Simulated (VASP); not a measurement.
Here is the system:

```
ZrN
1.0
    0.00000     2.29015     2.29015
    2.29015     0.00000     2.29015
    2.29015     2.29015     0.00000
N Zr
1 1
Cartesian
  0.00000   0.00000   0.00000
  2.29015   2.29015   2.29015
```

All values below come from r2SCAN+rVV10, VASP's PBE PAW potentials (set 64) (plane waves; VASP 6.6.1). Settings: 520 eV cut-off, 15×15×15 Γ-centred mesh, tetrahedra with Blöchl corrections, potentials N Zr_sv.

Task: Estimate the energy per atom (σ→0), band gap (over mesh and band path) with the smallest direct gap where there is one.

Result: 
```yaml
band gap (over mesh and band path): none (metal, semimetal or under 0.01 eV)
energy per atom (σ→0): -17.786 eV/atom
```

The structure comes from a measured ZrN entry (Fm-3m) of the Crystallography Open Database, whose conditions weren't checked. It was relaxed first. The electron count is odd and the run is not spin-polarised, which forces a metal.
